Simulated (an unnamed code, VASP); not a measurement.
# Cross-check of SnSO between VASP and the unnamed code, part 2 of 2

Aim: how closely do two programs agree when they are given the same cell, functional and k mesh? The cell is taken from a series of runs on this material, whose earlier steps may have relaxed, scaled, displaced or heated it; both programs get it as it stands.

VASP 6.6.1 and the unnamed code.

So far: Set-up; VASP: single point, PBE; the unnamed code: single point, PBE; Differences.

## (5) VASP: single point, PBE, spin-orbit coupling

Level of this step: PBE, spin-orbit coupling; plane waves and PAW (Sn_d, O, S) (VASP).

With cell and atoms fixed, the geometry can't cause a difference; cores, projectors, grids and the points listed under the comparison can.

INCAR

```
SYSTEM = SnSO
PREC = Accurate
ENCUT = 520
EDIFF = 1E-06
NELM = 200
ISMEAR = -1
SIGMA = 0.02
LREAL = .FALSE.
ALGO = Normal
GGA = PE
LNONCOLLINEAR = .TRUE.
MAGMOM = 0 0 0 0 0 0 0 0 0
NBANDS = 38
GGA_COMPAT = .FALSE.
LASPH = .TRUE.
LSORBIT = .TRUE.
LORBIT = 11
LWAVE = .FALSE.
LCHARG = .FALSE.
ISIF = 2
LDIPOL = .TRUE.
IDIPOL = 3
DIPOL = 0.5 0.5 0.504
LVHAR = .TRUE.
EFERMI = MIDGAP
NELMDL = -8
KPAR = 2
```

POSCAR

```
SnSO
1.0
    3.4627542036      0.0000000000      0.0000000000
   -1.7313771018      2.9988331074      0.0000000000
    0.0000000000      0.0000000000     28.2000000000
Sn O S
1 1 1
Direct
    0.0000000000      0.0000000000      0.5105366103
    0.3333333333      0.6666666667      0.5439475184
    0.6666666667      0.3333333333      0.4560524816
```

KPOINTS

```
Automatic mesh
0
Gamma
9 9 1
0 0 0
```

The projector-augmented-wave data sets are Sn_d, O and S (PBE family, release 64).

Command:

```bash
mpirun -np 2 vasp_ncl
```

Numbers of over 12 decimals in the logs are rounded to 6 here.

What it wrote:

```text
[... set-up lines as in an earlier step ...]
 entering main loop
       N       E                     dE             d eps       ncg     rms          rms(c)
DAV:   1     0.216663544753E+03    0.21666E+03   -0.10805E+04  1780   0.108E+03
DAV:   2     0.205881166305E+02   -0.19608E+03   -0.18845E+03  1880   0.255E+02
DAV:   3    -0.157535742102E+02   -0.36342E+02   -0.35898E+02  1950   0.127E+02
DAV:   4    -0.171768822746E+02   -0.14233E+01   -0.14098E+01  1898   0.293E+01
[...]
DAV:  25    -0.152528532383E+02   -0.30720E-05   -0.42622E-08  1368   0.110E-03    0.282E-04
DAV:  26    -0.152528563601E+02   -0.31219E-05   -0.70122E-08  1306   0.101E-03    0.347E-04
DAV:  27    -0.152528569061E+02   -0.54594E-06   -0.13344E-08  1430   0.759E-04
   1 F= -.15252857E+02 E0= -.15252857E+02  d E =-.448252E-10  mag=     0.0000    -0.0000     0.0000
```

From OUTCAR (step 5):

```text
  Total        0.0557827      0.0557827     -0.0294206     -0.0000000      0.0000000      0.0000000
  in kB        0.3052017      0.3052017     -0.1609677     -0.0000000      0.0000000      0.0000000
  external PRESSURE =       0.1498119 kB  Pullay stress =       0.0000000 kB

 POSITION                                       TOTAL-FORCE (eV/Angst)
 -----------------------------------------------------------------------------------
      0.00000      0.00000     14.39713         0.000000      0.000000     -0.069260
     -0.00000      1.99922     15.33932        -0.000000     -0.000000      0.046797
      1.73138      0.99961     12.86068         0.000000      0.000000      0.022463
 -----------------------------------------------------------------------------------
    total drift:                                0.000000     -0.000000     -0.000133

  FREE ENERGIE OF THE ION-ELECTRON SYSTEM (eV)
  ---------------------------------------------------
  free  energy   TOTEN  =       -15.2528569061 eV

  energy  without entropy=      -15.2528569060  energy(sigma->0) =      -15.25285691

 magnetization (x)
# of ion       s       p       d       tot
------------------------------------------
    1        0.000   0.000   0.000   0.000
    2        0.000   0.000   0.000   0.000
    3        0.000   0.000   0.000   0.000
--------------------------------------------------
tot          0.000   0.000   0.000   0.000

 magnetization (y)
# of ion       s       p       d       tot
------------------------------------------
    1        0.000   0.000   0.000   0.000
    2        0.000   0.000   0.000   0.000
    3        0.000   0.000   0.000   0.000
--------------------------------------------------
tot          0.000   0.000   0.000   0.000

 magnetization (z)
# of ion       s       p       d       tot
------------------------------------------
    1        0.000   0.000   0.000   0.000
    2        0.000   0.000   0.000   0.000
    3        0.000   0.000   0.000   0.000
--------------------------------------------------
tot          0.000   0.000   0.000   0.000

[... 1 part as in an earlier step ...]

[... 2 further parts left out ...]
[key lines of the parts left out:]
E-fermi :  -3.8015
```

## (6) the unnamed code: single point, PBE, spin-orbit coupling

The same cell, functional, mesh and smearing now go to the unnamed code, which takes its cutoff from its data sets.

The cell is taken from a series of runs on this material, whose earlier steps may have relaxed, scaled, displaced or heated it; both programs get it as it stands.

input.yaml

```yaml
crystal:
  lattice:
    - [3.4627542036, 0.0, 0.0]
    - [-1.7313771018, 2.9988331074, 0.0]
    - [0.0, 0.0, 28.2]
  atoms:
    - { symbol: Sn, position: [0.0, 0.0, 0.5105366103] }
    - { symbol: O, position: [0.3333333333, 0.6666666667, 0.5439475184] }
    - { symbol: S, position: [0.6666666667, 0.3333333333, 0.4560524816] }
  periodic: [true, true, false]
kpoints:
  mp_grid: { grid: [9, 9, 1] }
  band_path:
    path:
      - [0, 0, 0]
      - [0.5, 0, 0]
      - [0.3333333333333, 0.3333333333333, 0]
      - [0, 0, 0]
    npoints: 10
hamiltonian:
  xc: pbe
  pseudopotentials: { kind: paw_fr, paw: { folder: soft_1 } }
scf:
  occupations: { method: fermi_dirac, width: 0.02 }
  n_extra_bands: 10
magnetization:
  noncollinear: true
  spin_orbit: true
output:
  eigenvalues: true
```

Command:

```bash
dft run input.yaml --threads 4 --pin off --max-ram 17510MiB --backend cpu --events-out ev --progress --plain --runs-dir out
```

What it wrote:

```text
[...]
non-collinear run that drives no moment, with spin-orbit: no starting moment large enough to seed its density (crystal.atoms[].spin), no starting occupations that ask for one, no magnetisation constraint and no magnetic field, so the semilocal B_xc is pinned to zero
Crystal: 3 atoms, lattice volume = 292.835 Å³
Basis set: ecut = 420 eV, 5741 PW (Γ)
[...]
k-point 1: bands = [... 22 lower, -7.1583, -7.1293, -6.4957, -6.4937, -5.0795, -5.0307, -1.5086 (-1.5086°), -1.3358 (-1.3358°), ... 6 higher]
  k-point 2: bands = [... 22 lower, -7.7085, -7.7041, -6.7274, -6.7249, -4.2887, -4.2641, -1.9047, -1.6788, ... 6 higher]
  k-point 11: bands = [... 22 lower, -7.8211, -7.7999, -7.3847, -7.3839, -3.4403, -3.4327, -0.5211, -0.2163, ... 6 higher]
  ° read free of the cell's end (the report's vacuum.weakly_bound_levels)
[key lines of the parts left out:]
SCF converged after 10 iterations
Magnetization: |M| = 0.0000 μB,  M = (+0.0000, +0.0000, +0.0000) μB
Free energy (F): -7495.724900 eV
Fermi energy:    -5.932117 eV
```

Wall time 26 s (4 threads of Arm Neoverse V1, shared host); peak memory 1.1 GiB.

## (7) Comparison

What differs besides the data sets and the points named for the pairs above, as far as they apply: spin-orbit coupling enters by fully relativistic files in the unnamed code and inside the spheres in VASP. Total energies have different zeros and are not compared.

Both answers:

```
              quantity  unnamed  VASP  difference
gap on the k mesh (eV)   0.820  0.798      +0.022
```

A gap on the mesh is an upper bound, since the band edges may lie between its points. Where the cell holds vacuum, a pressure given here is an average over it and none of the material.

## (8) Results

| Item | Value |
| --- | --- |
| difference in gap on the k mesh (single point, PBE) | 0.022 eV |
| difference in gap on the k mesh (single point, PBE, spin-orbit coupling) | 0.022 eV |

The difference in gap on the k mesh is 0.022 eV (single point, PBE), within the 0.08 eV picked in this series as the mark of a large difference. Such differences can come from data sets, numerical settings and the points named under the comparisons, not from the functional's error against experiment.

[Lines on the potential files, build, host, timing and source positions are cut from VASP's logs without a mark.]

[Logs are printed without paths, hosts, clocks, repeated set-up lines and the standing remarks that a program may print on its own settings, such as how far it seeks lower states.]

[Hosts, paths, dates, database ids (printed as entryN), source tags and the programs' standing remarks are cut or masked in the printed files.]

[VASP runs that did not converge can be left out without a line of their own.]
